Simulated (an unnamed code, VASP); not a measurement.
# Cross-check of SnO2 between VASP and the unnamed code, part 2 of 2

Aim: how closely do two programs agree when they are given the same cell, functional and k mesh? The cell is generated by rule, not measured, and may not be a known phase. Of the first pair: The cell is taken from a series of runs on this material, whose earlier steps may have relaxed, scaled, displaced or heated it; both programs get it as it stands.

VASP 6.6.1 and the unnamed code.

So far: Starting point; the unnamed code: relaxation of cell and atoms, LDA, pair 1; VASP: relaxation of cell and atoms, LDA, pair 1; Differences.

### Step 5. The unnamed code: relaxation of cell and atoms, LDA, pair 2

Level of this step: the unnamed code beside VASP: Kohn-Sham DFT, plane waves, LDA (unnamed code).

The relaxed volume is the usual yardstick between codes: in a stiff, nearly cubic crystal its relative difference is about their pressure difference at one cell divided by the bulk modulus.

The two relaxations start from unlike cells of this crystal, so only their ends are compared.

input.yaml

```yaml
crystal:
  lattice:
    - [3.1787635845, 0.0, 0.0]
    - [-1.5893817923, 2.7528900168, 0.0]
    - [0.0, 0.0, 4.4920847684]
  atoms:
    - { symbol: Sn, position: [0.0, 0.0, 0.0] }
    - { symbol: O, position: [0.3333333333, 0.6666666667, 0.2200897407] }
    - { symbol: O, position: [0.6666666667, 0.3333333333, 0.7799102593] }
kpoints:
  mp_grid: { grid: [9, 9, 6] }
hamiltonian:
  xc: lda
  pseudopotentials: { kind: nc, accuracy: standard }
scf:
  occupations: { method: gaussian, width: 0.02 }
output:
  forces: true
  stress: true
  eigenvalues: true
  write_density: true
  write_potential: true
  elf: true
  volumetric_format: npy
basis:
  ecutwfc: 979.61
relax:
  adjacent_minimum: "off"
  f_tol: 0.003
  max_steps: 80
  cell: { stress_tol: 0.03 }
```

Launch:

```
> dft run input.yaml --threads 4 --pin off --max-ram 16384MiB --backend cpu --events-out ev --progress --plain --runs-dir out
```

Numbers of over 12 decimals in the logs are rounded to 6 here.

The program printed:

```text
[...]
Crystal: 3 atoms, lattice volume = 39.309 Å³
Basis set: ecut = 979.61 eV, 2669 PW (Γ)
Bands: 17, of which v1, the nominal top of the filled ones, is band 13 counted from 1 (12 counted from 0)
Symmetry: 12 space group operations
[...]
k-points: 62 of 486
[...]
--- Relaxed structure (7 steps of the walk, 6 accepted, 3 SCFs on fresh bases) ---
[...]
cell:  # Å, volume = 39.0625 Å³
    - [3.181093, 2.8888591654881755e-11, -8.235347761909625e-19]
    - [-1.590547, 2.754908, -8.235347761910076e-19]
    - [-1.16378205738761e-18, -2.0157296523747183e-18, 4.457345]
  atoms:
    - { symbol: Sn, position: [0, 0, 0] }
    - { symbol: O, position: [0.333333, 0.666667, 0.221516] }
    - { symbol: O, position: [0.666667, 0.333333, 0.778484] }
[key lines of the parts left out:]
SCF converged after 5 iterations
Free energy (F): -3036.721125 eV
Fermi energy:    8.517643 eV
P = ⅓ Tr σ = -0.0055 GPa (-0.055 kbar)
```

Run time: 13 s. Hardware: 4 threads of Intel Xeon Platinum 8375C at 2.90GHz (Ice Lake), shared host; peak memory 0.53 GiB.

### Step 6. VASP: relaxation of cell and atoms, LDA, pair 2

Its own start cell and the same functional (in two slightly different forms), mesh and smearing now go to VASP, with its own data sets.

INCAR

```
SYSTEM = SnO2
PREC = Accurate
ENCUT = 600
EDIFF = 1E-07
NELM = 120
ISMEAR = 0
SIGMA = 0.02
LREAL = .FALSE.
ALGO = Normal
GGA = PW92
NBANDS = 19
LORBIT = 11
LWAVE = .FALSE.
LCHARG = .FALSE.
ISIF = 3
IBRION = 2
NSW = 80
EDIFFG = -0.005
LASPH = .TRUE.
GGA_COMPAT = .FALSE.
NELMIN = 4
EFERMI = MIDGAP
KPAR = 2
```

POSCAR

```
SnO2
1.0
    3.1820162959      0.0000000000      0.0000000000
   -1.5910081479      2.7557065697      0.0000000000
    0.0000000000      0.0000000000      4.4148008921
Sn O
1 2
Direct
    0.0000000000      0.0000000000      0.0000000000
    0.3333333333      0.6666666667      0.2237796657
    0.6666666667      0.3333333333      0.7762203343
```

KPOINTS

```
Automatic mesh
0
Gamma
9 9 6
0 0 0
```

Potentials, in the order of the species: Sn_d and O (LDA family, release 64).

Launch:

```
> mpirun -np 2 vasp_std
```

The program printed:

```text
[banner, memory and clock lines left out]
running    2 mpi-ranks, on    1 nodes
[...]
[... a notice as in an earlier step ...]

 LDA part: xc-table for (Slater(with rela. corr.)+PW92), standard interpolation
 POSCAR, INCAR and KPOINTS ok, starting setup
[...]
entering main loop
       N       E                     dE             d eps       ncg     rms          rms(c)
DAV:   1     0.263404253457E+03    0.26340E+03   -0.14928E+04  2474   0.225E+03
DAV:   2     0.511679559502E+01   -0.25829E+03   -0.24609E+03  2616   0.530E+02
DAV:   3    -0.226316873799E+02   -0.27748E+02   -0.27344E+02  2673   0.149E+02
DAV:   4    -0.234620549615E+02   -0.83037E+00   -0.82908E+00  2836   0.268E+01
[...]
DAV:  11    -0.204956947765E+02   -0.35570E-05   -0.31685E-05  3597   0.646E-02    0.214E-02
DAV:  12    -0.204956943142E+02    0.46232E-06   -0.41966E-06  2847   0.248E-02    0.655E-03
DAV:  13    -0.204956942507E+02    0.63537E-07   -0.81338E-07  2694   0.986E-03
   1 F= -.20495694E+02 E0= -.20495694E+02  d E =-.204957E+02
[...]
N       E                     dE             d eps       ncg     rms          rms(c)
DAV:   1    -0.204957163925E+02   -0.22078E-04   -0.10198E-03  2737   0.431E-01    0.276E-02
DAV:   2    -0.204957022464E+02    0.14146E-04   -0.47301E-05  2888   0.995E-02    0.120E-02
DAV:   3    -0.204956977880E+02    0.44585E-05   -0.81767E-06  3034   0.726E-02    0.345E-03
DAV:   4    -0.204956974560E+02    0.33197E-06   -0.12525E-06  3593   0.173E-02    0.881E-04
DAV:   5    -0.204956974299E+02    0.26067E-07   -0.13575E-07  1710   0.491E-03
   2 F= -.20495697E+02 E0= -.20495697E+02  d E =-.317925E-05
 trial-energy change:   -0.000003  1 .order   -0.000003   -0.000006    0.000000
 step:   0.9647(harm=  0.9647)  dis= 0.00022  next Energy=   -20.495697 (dE=-0.295E-05)
 reached required accuracy - stopping structural energy minimisation
```

OUTCAR, selected parts (step 6):

```text
  Total       -0.0092523     -0.0092523      0.0029435     -0.0000000      0.0000000      0.0000000
  in kB       -0.3828252     -0.3828251      0.1217897     -0.0000000      0.0000000      0.0000000
  external PRESSURE =      -0.2146202 kB  Pullay stress =       0.0000000 kB

 POSITION                                       TOTAL-FORCE (eV/Angst)
 -----------------------------------------------------------------------------------
      0.00000      0.00000      0.00000         0.000000     -0.000000      0.000000
     -0.00000      1.83715      0.98842        -0.000000     -0.000000     -0.001970
      1.59102      0.91857      3.42751         0.000000      0.000000      0.001970
 -----------------------------------------------------------------------------------
    total drift:                                0.000000     -0.000000     -0.000000

  FREE ENERGIE OF THE ION-ELECTRON SYSTEM (eV)
  ---------------------------------------------------
  free  energy   TOTEN  =       -20.4956974299 eV

  energy  without entropy=      -20.4956974299  energy(sigma->0) =      -20.49569743

[... 1 part as in an earlier step ...]

[... 3 further parts left out ...]
[key lines of the parts left out:]
E-fermi :   5.3687
```

### Step 7. Side by side

Both answers:

| quantity | unnamed code | VASP | difference |
| --- | --- | --- | --- |
| volume (Å³) | 39.06 | 38.72 | +0.88 % |
| edge a after relaxation, in the typed setting (Å) | 3.181 | 3.182 | -0.03 % |
| edge c after relaxation, in the typed setting (Å) | 4.457 | 4.416 | +0.94 % |

### Step 8. What came out

```
difference in edge c after relaxation, in the typed setting (relaxation of cell and atoms, LDA, pair 1) : 1.4 %
difference in edge c after relaxation, in the typed setting (relaxation of cell and atoms, LDA, pair 2) : 0.94 %
```

What this shows: The difference in edge c after relaxation, in the typed setting is 1.4 % (relaxation of cell and atoms, LDA, pair 1), beyond the 1.2 % picked in this series as the mark of a large difference, as far as the stopping tolerances let one tell. What causes the difference of the relaxation of cell and atoms, LDA, pair 1 pair stays open here; the unnamed code's own log doubts the convergence of this run. Such differences can come from data sets, numerical settings and the points named under the comparisons, not from the functional's error against experiment.

[Lines on the potential files, build, host, timing and source positions are cut from VASP's logs without a mark.]

[Logs are printed without paths, hosts, clocks, repeated set-up lines and the standing remarks that a program may print on its own settings, such as how far it seeks lower states.]

[Hosts, paths, dates, database ids (printed as entryN), source tags and the programs' standing remarks are cut or masked in the printed files.]

[VASP runs that did not converge can be left out without a line of their own.]
